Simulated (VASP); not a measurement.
## GaBi2BPt2: formation energy of a vacancy on the Ga site

Wanted: what a vacancy on the Ga site costs in GaBi2BPt2 and how the lattice relaxes round it. The cell takes the structure of Bi2Pt from the Materials Project database, with elements swapped. The cell is invented: it takes the structure of a Materials Project entry for Bi2Pt (space group 164 there), with some of its atoms replaced by other elements, volume scaled by an estimate. It may not be a known or stable phase.

Method: PBEsol; plane waves and PAW (Bi, Pt, Ga, B), in the first sound run; inputs show where later runs differ, in VASP 6.6.1.

### 1. The host crystal

It takes space group P3m1 (No. 156, trigonal). Conventional cell: a = 3.693 Å, b = 3.693 Å, c = 10.160 Å, α = 90.00°, β = 90.00°, γ = 120.00°. Nearest to Bi lie 3 Pt at 2.50 Å. Nearest to Pt lie 3 Bi at 2.50 Å and 3 Ga at 2.50 Å. Pt has 3 Bi at 2.50 Å and 3 B at 2.50 Å nearest. Nearest to Ga lie 3 Pt at 2.50 Å. Nearest to B lie 3 Pt at 2.50 Å. It derives from Bi2Pt. It takes the structure of a Materials Project entry for Bi2Pt (space group 164 there), with some of its atoms replaced by other elements, volume scaled by an estimate. Farther neighbours are not listed.

### 2. The host at zero pressure

The later steps need the crystal at this functional's own lattice; a raised cutoff keeps the stress reliable while the cell changes.

Input file INCAR:

```
SYSTEM = GaBi2BPt2
PREC = Accurate
ENCUT = 420
EDIFF = 1E-06
NELM = 120
ISMEAR = 0
SIGMA = 0.05
LREAL = .FALSE.
ALGO = Normal
GGA = PS
NBANDS = 24
LORBIT = 11
LWAVE = .FALSE.
LCHARG = .FALSE.
KPAR = 4
IBRION = 2
NSW = 40
ISIF = 3
EDIFFG = -0.02
POTIM = 0.4
```

Input file POSCAR:

```
GaBi2BPt2
1.0
    3.6931720000      0.0000000000      0.0000000000
   -1.8465860000      3.1983810000      0.0000000000
    0.0000000000      0.0000000000     10.1604890000
Bi Pt Ga B
2 2 1 1
Direct
    0.6666666700      0.3333333300      0.8708383800
    0.6666666700      0.3333333300      0.3708383800
    0.0000000000      0.0000000000      0.5000000000
    0.0000000000      0.0000000000      0.0000000000
    0.3333333300      0.6666666700      0.6291616200
    0.3333333300      0.6666666700      0.1291616200
```

Input file KPOINTS:

```
Automatic mesh
0
Gamma
6 6 2
0 0 0
```

The projector-augmented-wave data sets are Bi, Pt, Ga and B (PBE family, release 64).

Launch:

```bash
> mpirun -np 4 vasp_std
```

Output:

```text
[banner, memory and clock lines left out]
running    4 mpi-ranks, on    1 nodes
 distrk:  each k-point on    1 cores,    4 groups
 distr:  one band on    1 cores,    1 groups

 POSCAR found type information on POSCAR BiPtGaB
 POSCAR found :  4 types and       6 ions
|                                                                             |
|               ----> ADVICE to this user running VASP <----                  |
|                                                                             |
|     You enforced a specific xc type in the INCAR file but a different       |
|     [... a line on the potential file left out ...]
|     I HOPE YOU KNOW WHAT YOU ARE DOING!                                     |
|                                                                             |

 LDA part: xc-table for (Slater+PW92), standard interpolation
 POSCAR, INCAR and KPOINTS ok, starting setup
 FFT: planning ... GRIDC
 FFT: planning ... GRID_SOFT
 FFT: planning ... GRID
 WAVECAR not read
 entering main loop
       N       E                     dE             d eps       ncg     rms          rms(c)
DAV:   1     0.156048808471E+03    0.15605E+03   -0.13549E+04   680   0.108E+03
DAV:   2    -0.217568938654E+02   -0.17781E+03   -0.16996E+03   832   0.214E+02
DAV:   3    -0.298540545643E+02   -0.80972E+01   -0.79903E+01   840   0.452E+01
DAV:   4    -0.300390089603E+02   -0.18495E+00   -0.18484E+00   904   0.685E+00
DAV:   5    -0.300412779269E+02   -0.22690E-02   -0.22686E-02   872   0.755E-01    0.137E+01
DAV:   6    -0.293527490139E+02    0.68853E+00   -0.37465E+00   744   0.137E+01    0.691E+00
DAV:   7    -0.291565109425E+02    0.19624E+00   -0.10644E+00   704   0.799E+00    0.348E+00
DAV:   8    -0.290804634329E+02    0.76048E-01   -0.20938E-01   920   0.338E+00    0.610E-01
DAV:   9    -0.290769480832E+02    0.35153E-02   -0.27254E-02   816   0.110E+00    0.334E-01
DAV:  10    -0.290766638495E+02    0.28423E-03   -0.26409E-03   760   0.324E-01    0.186E-01
DAV:  11    -0.290766470968E+02    0.16753E-04   -0.94318E-04   816   0.164E-01    0.364E-02
DAV:  12    -0.290766299256E+02    0.17171E-04   -0.86566E-05   760   0.519E-02    0.224E-02
DAV:  13    -0.290766257467E+02    0.41789E-05   -0.19249E-05   800   0.278E-02    0.406E-03
DAV:  14    -0.290766263180E+02   -0.57134E-06   -0.15551E-06   448   0.779E-03
   1 F= -.29076626E+02 E0= -.29074218E+02  d E =-.290766E+02
 curvature:   0.00 expect dE= 0.000E+00 dE for cont linesearch  0.000E+00
 trial: gam= 0.00000 g(F)=  0.375E+01 g(S)=  0.220E+01 ort = 0.000E+00 (trialstep = 0.100E+01)
 search vector abs. value=  0.595E+01
 bond charge predicted
       N       E                     dE             d eps       ncg     rms          rms(c)
DAV:   1    -0.405434005153E+02   -0.11467E+02   -0.73533E+02   672   0.154E+02    0.271E+01
DAV:   2    -0.313631923949E+02    0.91802E+01   -0.53140E+01   728   0.574E+01    0.154E+01
DAV:   3    -0.306992834195E+02    0.66391E+00   -0.50510E+00   784   0.145E+01    0.991E+00
DAV:   4    -0.305353445239E+02    0.16394E+00   -0.37807E-01   840   0.469E+00    0.870E+00
DAV:   5    -0.303112087239E+02    0.22414E+00   -0.82407E-01   768   0.465E+00    0.272E+00
DAV:   6    -0.302595607158E+02    0.51648E-01   -0.29310E-01   816   0.346E+00    0.929E-01
DAV:   7    -0.302614089410E+02   -0.18482E-02   -0.29040E-02   688   0.933E-01    0.495E-01
DAV:   8    -0.302615900085E+02   -0.18107E-03   -0.45065E-03   752   0.328E-01    0.315E-01
DAV:   9    -0.302614866659E+02    0.10334E-03   -0.85338E-04   816   0.190E-01    0.594E-02
DAV:  10    -0.302614738401E+02    0.12826E-04   -0.16887E-04   752   0.817E-02    0.182E-02
DAV:  11    -0.302614708021E+02    0.30380E-05   -0.14873E-05   872   0.267E-02    0.750E-03
DAV:  12    -0.302614704251E+02    0.37697E-06   -0.17338E-06   400   0.699E-03
   2 F= -.30261470E+02 E0= -.30257369E+02  d E =-.118484E+01
[... from here on, the cycles between the ionic steps are left out ...]
   3 F= -.30719793E+02 E0= -.30717527E+02  d E =-.164317E+01
   4 F= -.31776021E+02 E0= -.31773137E+02  d E =-.105623E+01
   5 F= -.32487621E+02 E0= -.32483802E+02  d E =-.176783E+01
   6 F= -.32502096E+02 E0= -.32498584E+02  d E =-.178230E+01
   7 F= -.32743683E+02 E0= -.32740706E+02  d E =-.241587E+00
   8 F= -.32749469E+02 E0= -.32746530E+02  d E =-.247374E+00
   9 F= -.32814678E+02 E0= -.32812344E+02  d E =-.652087E-01
  10 F= -.32818541E+02 E0= -.32816301E+02  d E =-.690716E-01
  11 F= -.32849341E+02 E0= -.32847292E+02  d E =-.308005E-01
  12 F= -.32849346E+02 E0= -.32847296E+02  d E =-.308050E-01
  13 F= -.32859958E+02 E0= -.32857790E+02  d E =-.106117E-01
  14 F= -.32860831E+02 E0= -.32858631E+02  d E =-.114855E-01
  15 F= -.32863466E+02 E0= -.32861222E+02  d E =-.263488E-02
  16 F= -.32863842E+02 E0= -.32861606E+02  d E =-.301044E-02
  17 F= -.32864937E+02 E0= -.32862655E+02  d E =-.109554E-02
  18 F= -.32865025E+02 E0= -.32862724E+02  d E =-.118317E-02
  19 F= -.32865294E+02 E0= -.32862965E+02  d E =-.269156E-03
  20 F= -.32865311E+02 E0= -.32862988E+02  d E =-.286183E-03
  21 F= -.32865530E+02 E0= -.32863191E+02  d E =-.218704E-03
  22 F= -.32865566E+02 E0= -.32863218E+02  d E =-.255048E-03
 curvature:  -1.85 expect dE=-0.223E-03 dE for cont linesearch -0.940E-12
 trial: gam= 0.53036 g(F)=  0.828E-04 g(S)=  0.378E-04 ort = 0.142E-07 (trialstep = 0.152E+01)
 search vector abs. value=  0.232E-03
 bond charge predicted
       N       E                     dE             d eps       ncg     rms          rms(c)
DAV:   1    -0.328657280236E+02   -0.16173E-03   -0.68524E-02   672   0.130E+00    0.802E-02
DAV:   2    -0.328656880848E+02    0.39939E-04   -0.17014E-03   872   0.287E-01    0.355E-02
DAV:   3    -0.328656650936E+02    0.22991E-04   -0.12906E-04   776   0.767E-02    0.180E-02
DAV:   4    -0.328656578552E+02    0.72384E-05   -0.21936E-05   816   0.261E-02    0.785E-03
DAV:   5    -0.328656567667E+02    0.10886E-05   -0.50988E-06   696   0.159E-02    0.276E-03
DAV:   6    -0.328656566531E+02    0.11353E-06   -0.69562E-07   344   0.666E-03
  23 F= -.32865657E+02 E0= -.32863313E+02  d E =-.904563E-04
 trial-energy change:   -0.000090  1 .order   -0.000093   -0.000183   -0.000004
 step:   1.5511(harm=  1.5511)  dis= 0.00280  next Energy=   -32.865660 (dE=-0.935E-04)
 reached required accuracy - stopping structural energy minimisation
```

Elapsed: 3.1 min, on 4 MPI ranks of AMD EPYC 7R43, shared host; peak memory 0.88 GiB.

The logs omit lines about the potential files and the build; timing stands in the text.

OUTCAR, selected parts (step 2):

```text
ion  position               nearest neighbor table
   1  0.667  0.333  0.871-   4 2.50   4 2.50   4 2.50   5 3.25   5 3.25   5 3.25
   2  0.667  0.333  0.371-   3 2.50   3 2.50   3 2.50   5 3.38   5 3.38   5 3.38
   3  0.000  0.000  0.500-   2 2.50   5 2.50   2 2.50   5 2.50   2 2.50   5 2.50
   4  0.000  0.000  0.000-   1 2.50   6 2.50   1 2.50   6 2.50   1 2.50   6 2.50
   5  0.333  0.667  0.629-   3 2.50   3 2.50   3 2.50   1 3.25   1 3.25   1 3.25   2 3.38   2 3.38
                             2 3.38
   6  0.333  0.667  0.129-   4 2.50   4 2.50   4 2.50

  LATTYP: Found a hexagonal cell.
 ALAT       =     3.6931720000
 C/A-ratio  =     2.7511551046

 Subroutine GETGRP returns: Found  6 space group operations
 (whereof  6 operations were pure point group operations)

The static configuration has the point symmetry C_3v.

 Found     14 irreducible k-points:

   k-points           NKPTS =     14   k-points in BZ     NKDIM =     14   number of bands    NBANDS=     24

   dimension x,y,z NGX =    28 NGY =   28 NGZ =   70
   dimension x,y,z NGXF=    56 NGYF=   56 NGZF=  140

   ENCUT  =  420.0 eV  30.87 Ry    5.56 a.u.   6.17  6.17 16.98*2*pi/ulx,y,z

   NELECT =      36.0000    total number of electrons

 k-points in reciprocal lattice and weights: Automatic mesh
   0.00000000  0.00000000  0.00000000       0.014
   0.16666667  0.00000000  0.00000000       0.083
   0.33333333  0.00000000  0.00000000       0.083
   0.50000000  0.00000000  0.00000000       0.042
   0.16666667  0.16666667  0.00000000       0.083
   0.33333333  0.16666667  0.00000000       0.167
   0.33333333  0.33333333  0.00000000       0.028
   0.00000000  0.00000000  0.50000000       0.014
   0.16666667  0.00000000  0.50000000       0.083
[...]
0.33333333  0.16666667  0.50000000       0.167
   0.33333333  0.33333333  0.50000000       0.028

 average (electrostatic) potential at core
       1 -59.8413       2 -59.8233       3 -66.5134       4 -67.4439       5  -9.8470
       6 -26.4562

 E-fermi :   7.3024

 k-point     1 :       0.0000    0.0000    0.0000
  band No.  band energies     occupation
    ...
     11       3.7313      2.00000
     12       3.7313      2.00000
     13       4.3454      2.00000
     14       4.3454      2.00000
     15       4.6317      2.00000
     16       8.2393      0.00000
     17       8.9981      0.00000
     18      10.2682      0.00000
     19      10.2682      0.00000
     20      10.8200      0.00000
    ...

 k-point     2 :       0.1667    0.0000    0.0000
  band No.  band energies     occupation
    ...
     12       3.8675      2.00000
     13       4.3094      2.00000
     14       4.4421      2.00000
     15       4.6970      2.00000
     16       6.9937      2.00000
     17       7.6513      0.00000
     18       9.2165      0.00000
     19       9.2823      0.00000
     20      10.1491      0.00000
     21      10.2611      0.00000
    ...

 k-point     3 :       0.3333    0.0000    0.0000
  band No.  band energies     occupation
    ...
     14       4.6264      2.00000
     15       5.0828      2.00000
     16       5.4559      2.00000
     17       5.9939      2.00000
     18       6.9148      2.00000
     19       7.5711      0.00000
     20       8.6082      0.00000
     21       9.3524      0.00000
     22       9.7735      0.00000
     23      10.1646      0.00000
    ...

  Total       -0.0396803     -0.0396803     -0.0566084      0.0000000      0.0000000     -0.0000000
  in kB       -0.5408029     -0.5408029     -0.7715154      0.0000000      0.0000000     -0.0000000
  external PRESSURE =      -0.6177071 kB  Pullay stress =       0.0000000 kB

  energy-cutoff  :      420.00
  volume of cell :      117.56
      direct lattice vectors                 reciprocal lattice vectors
     3.626768410  0.000000000 -0.000000000     0.275727559  0.159191370  0.000000000
    -1.813384205  3.140873784 -0.000000000    -0.000000000  0.318382740  0.000000000
     0.000000000 -0.000000000 10.319919799     0.000000000  0.000000000  0.096899978

 POSITION                                       TOTAL-FORCE (eV/Angst)
 -----------------------------------------------------------------------------------
      1.81338      1.04696      8.92935         0.000000     -0.000000      0.018283
      1.81338      1.04696      3.34698        -0.000000      0.000000     -0.010958
      0.00000     -0.00000      5.28949        -0.000000      0.000000     -0.010540
      0.00000     -0.00000      0.64143        -0.000000      0.000000     -0.013186
     -0.00000      2.09392      6.61108         0.000000     -0.000000      0.004846
     -0.00000      2.09392      0.98146         0.000000     -0.000000      0.011556
 -----------------------------------------------------------------------------------
    total drift:                               -0.000007      0.000003     -0.000286

  FREE ENERGIE OF THE ION-ELECTRON SYSTEM (eV)
  ---------------------------------------------------
  free  energy   TOTEN  =       -32.8656566531 eV

  energy  without entropy=      -32.8609693058  energy(sigma->0) =      -32.86331298

 reached required accuracy - stopping structural energy minimisation

 total charge
# of ion       s       p       d       tot
------------------------------------------
    1        1.759   1.827   0.140   3.727
    2        1.776   1.729   0.146   3.651
    3        0.749   0.430   8.212   9.391
    4        0.822   0.639   8.082   9.543
    5        1.182   1.037   0.145   2.363
    6        0.720   0.926   0.000   1.647
--------------------------------------------------
tot          7.008   6.588  16.726  30.322

[... 3 further parts left out ...]
```

CONTCAR:

```
GaBi2BPt2
   1.00000000000000
     3.6267684097524695    0.0000000000000000   -0.0000000000000000
    -1.8133842048762348    3.1408737844233530   -0.0000000000000000
     0.0000000000000000   -0.0000000000000001   10.3199197986192477
  Bi              Pt              Ga              B
     2     2     1     1
Direct
     0.6666666699999979    0.3333333300000021    0.8652538349579855
     0.6666666699999979    0.3333333300000021    0.3243224722935751
     0.0000000000000000    0.0000000000000000    0.5125513696922241
     0.0000000000000000    0.0000000000000000    0.0621548839623454
     0.3333333300000021    0.6666666699999979    0.6406137466258465
     0.3333333300000021    0.6666666699999979    0.0951036924680232
```

The k-mesh is coarse for a metal. The PAW data sets were made with PBE, which is usual practice but a small mismatch for other functionals. The data sets Bi and Ga keep the semicore shell frozen, which is cheaper and a little less accurate. The run keeps the 6 symmetry operations of its start, so it cannot find a distortion of lower symmetry.

The steps of the relaxation (22 of 23):

```csv
step,energy less that of the first step (eV),largest force (eV/Å),pressure (GPa),volume (Å³)
1,0.0000,6.1021,14.16,120.02
2,-1.1848,2.0835,-13.78,146.28
3,-1.6432,2.7240,-7.30,135.62
4,-2.6994,2.4483,-5.00,127.00
5,-3.4110,1.7082,5.47,113.92
6,-3.4255,1.4664,3.28,115.77
7,-3.6671,0.8163,-0.98,118.50
8,-3.6728,0.8060,-1.60,118.98
9,-3.7381,0.6168,0.83,116.31
10,-3.7419,0.5460,1.66,115.50
11,-3.7727,0.3311,-0.47,117.33
13,-3.7833,0.1933,0.32,116.81
14,-3.7842,0.1561,0.65,116.62
15,-3.7868,0.1271,-0.41,117.83
16,-3.7872,0.1340,-0.15,117.51
17,-3.7883,0.0516,0.08,117.42
18,-3.7884,0.0534,0.15,117.38
19,-3.7887,0.0400,-0.17,117.70
20,-3.7887,0.0363,-0.10,117.63
21,-3.7889,0.0328,-0.01,117.54
22,-3.7889,0.0309,0.05,117.48
23,-3.7890,0.0183,-0.06,117.56
```

```csv
"conventional cell, symmetrised",before,after,change
a (Å),3.693,3.627,-1.8 %
b (Å),3.693,3.627,-1.8 %
c (Å),10.160,10.320,+1.6 %
volume (Å³/atom),20.00,19.59,-2.1 %
```

The atoms that moved most (Å, as changes of fractional coordinates times the final cell):

```csv
atom,dx,dy,dz,length
Pt4,0.000,0.000,0.641,0.641
Bi2,0.000,0.000,-0.480,0.480
B6,0.000,0.000,-0.351,0.351
Pt3,0.000,0.000,0.130,0.130
Ga5,0.000,0.000,0.118,0.118
Bi1,0.000,0.000,-0.058,0.058
```

The relaxed structure:

```cif
data_structure
_symmetry_space_group_name_H-M 'P 1'
_symmetry_Int_Tables_number 1
_cell_length_a 3.6268
_cell_length_b 3.6268
_cell_length_c 10.3199
_cell_angle_alpha 90.000
_cell_angle_beta 90.000
_cell_angle_gamma 120.000
_cell_volume 117.56
loop_
_atom_site_label
_atom_site_type_symbol
_atom_site_fract_x
_atom_site_fract_y
_atom_site_fract_z
_atom_site_occupancy
Bi1 Bi 0.66667 0.33333 0.86525 1
Bi2 Bi 0.66667 0.33333 0.32432 1
Pt3 Pt 0.00000 0.00000 0.51255 1
Pt4 Pt 0.00000 0.00000 0.06215 1
Ga5 Ga 0.33333 0.66667 0.64061 1
B6 B 0.33333 0.66667 0.09510 1
```

This step gave:

```
electronic cycles                               : 179
electrons                                       : 36
free energy (TOTEN)                             : -32.87 eV
energy at zero smearing                         : -32.86 eV
Fermi energy                                    : 7.302 eV
labelled metallic, from the levels on this mesh : yes
```

The run ended after 23 ionic steps, 3.789 eV below its first step, once forces and stress met EDIFFG = -0.02.

[end of part 1 of 5]

[Lines on the potential files, build, host, timing and source positions are cut from VASP's logs without a mark.]

[Logs are printed without paths, hosts, clocks, repeated set-up lines and the standing remarks that a program may print on its own settings, such as how far it seeks lower states.]

[Hosts, paths, dates, database ids (printed as entryN), source tags and the programs' standing remarks are cut or masked in the printed files.]

[In band tables of VASP the shares of atoms and orbitals are scaled to a sum of 1 inside the atoms' spheres.]

[Runs that stopped without an error message from VASP are left out.]
